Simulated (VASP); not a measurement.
Method: PBE GGA with D3 dispersion (zero damping), VASP's PBE PAW potentials (set 64) (plane waves; VASP).

VASP ran on this input.

### INCAR
```
ALGO = Normal
EDIFF = 1E-7
ENCUT = 520
GGA = PE
ISIF = 2
ISMEAR = 0
IVDW = 11
LASPH = .TRUE.
LCHARG = .FALSE.
LMAXMIX = 4
LREAL = .FALSE.
LWAVE = .FALSE.
NELM = 100
PREC = Accurate
SIGMA = 0.05
SYSTEM = AgCl
```

File KPOINTS:
```
Automatic mesh
0
Gamma
8 8 8
0 0 0
```

POSCAR:
```
AgCl
5.4686480
  0.0000000000   0.4999999951   0.4999999951
  0.4999999951   0.0000000000   0.4999999951
  0.4999999951   0.4999999951   0.0000000000
Ag Cl
1 1
Direct
  0.0000000000   1.0000000000   0.0000000000
  0.5000000000   0.5000000000   0.5000000000
```

POTCAR, in this order: Ag Cl (PBE.64 set). Program: vasp_std.

The resulting files:

File OUTCAR:
```
 ion  position               nearest neighbor table
   1  0.000  0.000  0.000-   2 2.73   2 2.73   2 2.73   2 2.73   2 2.73   2 2.73
   2  0.500  0.500  0.500-   1 2.73   1 2.73   1 2.73   1 2.73   1 2.73   1 2.73
  LATTYP: Found a face centered cubic cell.
 ALAT       =     5.4686479468
 Subroutine PRICEL returns:
 Original cell was already a primitive cell.
 Subroutine GETGRP returns: Found 48 space group operations
The static configuration has the point symmetry O_h .
The dynamic configuration has the point symmetry O_h .
 Subroutine INISYM returns: Found 48 space group operations
 Subroutine IBZKPT returns following result:
 Found     29 irreducible k-points:

 Following reciprocal coordinates:
            Coordinates               Weight
  0.000000  0.000000  0.000000      1.000000
  0.125000  0.000000  0.000000      8.000000
  0.250000  0.000000  0.000000      8.000000
  0.375000  0.000000  0.000000      8.000000
  0.500000  0.000000  0.000000      4.000000
  0.125000  0.125000  0.000000      6.000000
  0.250000  0.125000  0.000000     24.000000
  0.375000  0.125000  0.000000     24.000000
  0.500000  0.125000  0.000000     24.000000
 -0.375000  0.125000  0.000000     24.000000
 -0.250000  0.125000  0.000000     24.000000
 -0.125000  0.125000  0.000000     12.000000
  0.250000  0.250000  0.000000      6.000000
  0.375000  0.250000  0.000000     24.000000
  0.500000  0.250000  0.000000     24.000000
 -0.375000  0.250000  0.000000     24.000000
 -0.250000  0.250000  0.000000     12.000000
  0.375000  0.375000  0.000000      6.000000
  0.500000  0.375000  0.000000     24.000000
 -0.375000  0.375000  0.000000     12.000000
  0.500000  0.500000  0.000000      3.000000
  0.375000  0.250000  0.125000     24.000000
  0.500000  0.250000  0.125000     48.000000
 -0.375000  0.250000  0.125000     24.000000
  0.500000  0.375000  0.125000     24.000000
 -0.375000  0.375000  0.125000     48.000000
 -0.250000  0.375000  0.125000     24.000000
 -0.375000  0.500000  0.125000     12.000000
 -0.250000  0.500000  0.250000      6.000000
   k-points           NKPTS =     29   k-points in BZ     NKDIM =     29   number of bands    NBANDS=     13
   number of dos      NEDOS =    301   number of ions     NIONS =      2
   total plane-waves  NPLWV =  27000
   dimension x,y,z NGX =    30 NGY =   30 NGZ =   30
   dimension x,y,z NGXF=    60 NGYF=   60 NGZF=   60
   ions per type =               1   1
   PREC   = accura    normal or accurate (medium, high low for compatibility)
   ISTART =      0    job   : 0-new  1-cont  2-samecut
   ICHARG =      2    charge: 1-file 2-atom 10-const
   ISPIN  =      1    spin polarized calculation?
   LNONCOLLINEAR =      F non collinear calculations
   LSORBIT =      F    spin-orbit coupling
   INIWAV =      1    electr: 0-lowe 1-rand  2-diag
   ENCUT  =  520.0 eV  38.22 Ry    6.18 a.u.   7.19  7.19  7.19*2*pi/ulx,y,z
   NELM   =    100;   NELMIN=  2; NELMDL= -5     # of ELM steps
   EDIFF  = 0.1E-06   stopping-criterion for ELM
   LREAL  =      F    real-space projection
   NLSPLINE    = F    spline interpolate recip. space projectors
   LMAXMIX     =    4 max onsite mixed and CHGCAR
   VOSKOWN=      0    Vosko Wilk Nusair interpolation
   EDIFFG = 0.1E-05   stopping-criterion for IOM
   NSW    =      0    number of steps for IOM
   NBLOCK =      1;   KBLOCK =      1    inner block; outer block
   IBRION =     -1    ionic relax: 0-MD 1-quasi-New 2-CG
   NFREE  =      0    steps in history (QN), initial steepest desc. (CG)
   ISIF   =      2    stress and relaxation
   ISYM   =      2    0-nonsym 1-usesym 2-fastsym
   TEIN   =    0.0    initial temperature
   TEBEG  =    0.0;   TEEND  =   0.0 temperature during run
   SMASS  =  -3.00    Nose mass-parameter (am)
...
```

File OSZICAR:
```
       N       E                     dE             d eps       ncg     rms          rms(c)
DAV:   1     0.102912237570E+03    0.10291E+03   -0.90718E+03   786   0.126E+03
DAV:   2    -0.135938672430E+01   -0.10427E+03   -0.97808E+02   894   0.257E+02
DAV:   3    -0.550659804827E+01   -0.41472E+01   -0.41339E+01   859   0.554E+01
DAV:   4    -0.554095897707E+01   -0.34361E-01   -0.34357E-01   859   0.558E+00
DAV:   5    -0.554145844409E+01   -0.49947E-03   -0.49946E-03   869   0.678E-01    0.723E+00
DAV:   6    -0.536934856805E+01    0.17211E+00   -0.32155E-01   804   0.794E+00    0.470E+00
DAV:   7    -0.536557777057E+01    0.37708E-02   -0.10526E-01   754   0.260E+00    0.211E+00
DAV:   8    -0.536479494651E+01    0.78282E-03   -0.51107E-03   799   0.905E-01    0.319E-01
DAV:   9    -0.536485438358E+01   -0.59437E-04   -0.72841E-04   844   0.370E-01    0.356E-02
DAV:  10    -0.536490378775E+01   -0.49404E-04   -0.62040E-05   784   0.836E-02    0.203E-02
DAV:  11    -0.536491364702E+01   -0.98593E-05   -0.10826E-05   779   0.306E-02    0.401E-03
DAV:  12    -0.536491366833E+01   -0.21304E-07   -0.48111E-07   904   0.934E-03
   1 F= -.60104190E+01 E0= -.60104190E+01  d E =-.186553E-13
```

**OUTCAR**
```
------------------------ aborting loop because EDIFF is reached ----------------------------------------
 Edisp (eV)   -0.64551
  FORCE on cell =-STRESS in cart. coord.  units (eV):
  Direction    XX          YY          ZZ          XY          YZ          ZX
  --------------------------------------------------------------------------------------
  Total       0.40965     0.40965     0.40965     0.00000     0.00000    -0.00000
  in kB      16.05258    16.05258    16.05258     0.00000     0.00000    -0.00000
  external pressure =       16.05 kB  Pullay stress =        0.00 kB
  volume of cell :       40.89
      direct lattice vectors                 reciprocal lattice vectors
     0.000000000  2.734323973  2.734323973    -0.182860555  0.182860555  0.182860555
     2.734323973  0.000000000  2.734323973     0.182860555 -0.182860555  0.182860555
     2.734323973  2.734323973  0.000000000     0.182860555  0.182860555 -0.182860555
  FREE ENERGIE OF THE ION-ELECTRON SYSTEM (eV)
  ---------------------------------------------------
  free  energy   TOTEN  =        -6.0104190287 eV

  energy  without entropy=       -6.0104190287  energy(sigma->0) =       -6.01041903
```
(Selected blocks of OUTCAR.)

The compound is AgCl in the rock salt structure. This cell is one point of a volume scan, at 0.97 of the reference volume.
